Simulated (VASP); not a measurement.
A VASP calculation is set up with these files.

**POSCAR**
```
VN
1
    0.0000000000     2.1114000000     2.1114000000
    2.1114000000     0.0000000000     2.1114000000
    2.1114000000     2.1114000000     0.0000000000
V N
1 1
Direct
  0.0000000000   0.0000000000   0.0000000000
  0.5000000000   0.5000000000   0.5000000000
```

INCAR:
```
SYSTEM = VN
PREC = Accurate
ENCUT = 520
EDIFF = 1E-6
NELM = 100
ALGO = Normal
LREAL = .FALSE.
LASPH = .TRUE.
ISMEAR = 1
SIGMA = 0.1
GGA = PE
LMAXMIX = 4
LWAVE = .FALSE.
LCHARG = .FALSE.
ISIF = 2
LEPSILON = .TRUE.
```

**KPOINTS**
```
Automatic mesh
0
Gamma
11 11 11
0 0 0
```

POTCAR, in this order: V_sv N (PBE.64 set). Program: vasp_std.

Output

File OUTCAR:
```


 HEAD OF MICROSCOPIC STATIC DIELECTRIC TENSOR (INDEPENDENT PARTICLE, excluding Hartree and local field effects)
 ------------------------------------------------------
          79.996474    -0.000000    -0.000000
           0.000000    79.996474    -0.000000
           0.000000     0.000000    79.996474
 ------------------------------------------------------

 MACROSCOPIC STATIC DIELECTRIC TENSOR (including local field effects in DFT)
 ------------------------------------------------------
          79.810305     0.000000    -0.000000
           0.000000    79.810305     0.000000
          -0.000000    -0.000000    79.810305
 ------------------------------------------------------

 PIEZOELECTRIC TENSOR (including local field effects)  for field in x, y, z        (e  Angst)
          XX          YY          ZZ          XY          YZ          ZX
  --------------------------------------------------------------------------------
  x     0.00000     0.00000     0.00000     0.00000     0.00000     0.00000
  y     0.00000     0.00000     0.00000     0.00000     0.00000     0.00000
  z     0.00000     0.00000     0.00000     0.00000     0.00000     0.00000

 PIEZOELECTRIC TENSOR (including local field effects)  for field in x, y, z        (C/m^2)
          XX          YY          ZZ          XY          YZ          ZX
  --------------------------------------------------------------------------------
  x     0.00000     0.00000     0.00000     0.00000     0.00000     0.00000
  y     0.00000     0.00000     0.00000     0.00000     0.00000     0.00000
  z     0.00000     0.00000     0.00000     0.00000     0.00000     0.00000

 BORN EFFECTIVE CHARGES (including local field effects) (in |e|, cummulative output)
 ---------------------------------------------------------------------------------
 ion    1
    1    -0.62141     0.00000     0.00000
    2    -0.00000    -0.62141     0.00000
    3     0.00000     0.00000    -0.62141
 ion    2
    1     0.62141    -0.00000     0.00000
    2     0.00000     0.62141     0.00000
    3     0.00000     0.00000     0.62141
```
(Selected blocks of OUTCAR.)

Problem. Read input and log: which fault does this run have?
A) the mesh has unequal divisions along equivalent axes and breaks the lattice's symmetry
B) LDAUL, LDAUU and LDAUJ hold more entries than there are species
C) LEPSILON was set for a metal
D) ALGO = VeryFast starts from random orbitals with almost no delay (NELMDL = -1)

Solution. C, LEPSILON was set for a metal. The run ends without an error. Against the sound run, the energy per atom (σ→0) stays essentially unchanged; the pressure hardly moves.

To mend it, drop LEPSILON, since a metal has no finite static dielectric tensor or Born charges. The plain static run on this cell (PBE GGA, plane waves, VASP's PBE PAW potentials (set 64)) converges, and its OSZICAR ends with
```
   1 F= -.19212295E+02 E0= -.19212361E+02  d E =0.197502E-03
```

The compound is VN in the rock salt structure, which distorts at low temperature. The cell was not relaxed at this level. The run is not spin-polarised, so no magnetic state was tried. VASP warned that the highest band is occupied, so more bands are needed.
